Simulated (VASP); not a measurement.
## From VASP inputs to the unnamed code: BeSnP2 (strained II-IV-V2 ordering on zincblende lattice)

INCAR

```
LELF = .TRUE.
NELM = 120
IBRION = -1
LREAL = .FALSE.
ISIF = 2
PREC = Accurate
NSW = 0
ISMEAR = -1
NBANDS = 21
LASPH = .TRUE.
GGA = PE
EDIFF = 1E-7
LWAVE = .FALSE.
SIGMA = 0.02
ENCUT = 520
LCHARG = .TRUE.
```

KPOINTS

```
KPOINTS created by Atomic Simulation Environment
0
Gamma
8 8 8
0 0 0
```

KPOINTS_OPT

```
special points
9
Reciprocal
0.0000000000 0.0000000000 0.0000000000 1
-0.5000000000 -0.5000000000 -0.5000000000 1
-0.5000000000 -0.1872765085 -0.8127234915 1
-0.1872765085 0.1872765085 -0.5000000000 1
0.0000000000 0.0000000000 -0.5000000000 1
0.0000000000 0.3436382543 -0.3436382543 1
-0.3436382543 0.0000000000 -0.6563617457 1
-0.5000000000 0.0000000000 -0.5000000000 1
0.0000000000 0.5000000000 0.5000000000 1
```

POSCAR

```
Be Sn P
 1.0000000000000000
     1.9188530367724510    1.1078503173159056    6.0488018823000003
    -1.9188530367724510    1.1078503173159056    6.0488018823000003
     0.0000000000000000   -2.2157006346318111    6.0488018823000003
 Be  Sn  P
   1   1   2
Cartesian
  1.9188530367724510  1.1078503173159056  6.1851584424196080
  0.0000000000000000  0.0000000000000001  8.9517100470129378
  0.0000000000000000  0.0000000000000000  6.5359175558636018
 -0.0000000000000000 -0.0000000000000001 16.1322257190788569
```

VASP ran with the recommended PBE PAW datasets (26 valence electrons in the cell).

Q: Translate these files to an unnamed-code input.

A: 

```yaml
crystal:
  lattice:
    - [1.9188530368, 1.1078503173, 6.0488018823]
    - [-1.9188530368, 1.1078503173, 6.0488018823]
    - [0.0, -2.2157006346, 6.0488018823]
  atoms:
    - { symbol: Be, position: [1.0075142462, 0.0075142462, 0.0075142462] }
    - { symbol: Sn, position: [0.4933048572, 0.4933048572, 0.4933048572] }
    - { symbol: P, position: [0.3601769785, 0.3601769785, 0.3601769785] }
    - { symbol: P, position: [0.8890039181, 0.8890039181, 0.8890039181] }
kpoints:
  mp_grid: { grid: [8, 8, 8] }
  band_path:
    path:
      - [0.0, 0.0, 0.0]
      - [-0.5, -0.5, -0.5]
      - [-0.5, -0.1872765085, -0.8127234915]
      - [-0.1872765085, 0.1872765085, -0.5]
      - [0.0, 0.0, -0.5]
      - [0.0, 0.3436382543, -0.3436382543]
      - [-0.3436382543, 0.0, -0.6563617457]
      - [-0.5, 0.0, -0.5]
      - [0.0, 0.5, 0.5]
    npoints: 1
hamiltonian:
  xc: pbe
scf:
  occupations: { method: fermi_dirac, width: 0.02 }
  n_extra_bands: 5
output:
  forces: true
  stress: true
  eigenvalues: true
  write_density: true
  write_potential: true
  elf: true
  volumetric_format: npy
```

Other inputs would serve too.

```json
{"": "gap between bands v and c", "VASP": "0.66 eV", "unnamed code": "0.66 eV"}
{"": "least direct gap", "VASP": "1.02 eV", "unnamed code": "1.01 eV"}
{"": "pressure", "VASP": "4.6 GPa", "unnamed code": "4.7 GPa"}
{"": "largest force", "VASP": "0.27 eV/Å", "unnamed code": "0.29 eV/Å"}
```

Each program uses its own PAW datasets. VASP's cell holds 26 valence electrons and the unnamed code's 26. The unnamed code's stress includes a Pulay correction; VASP's doesn't.

Cost: the PBE single point behind this (4 atoms in its input) took 3.1 min of wall time on one MPI rank of Intel Xeon Platinum 8488C. Launch command: `mpirun -np 1 vasp_std`. The host was shared with other jobs.
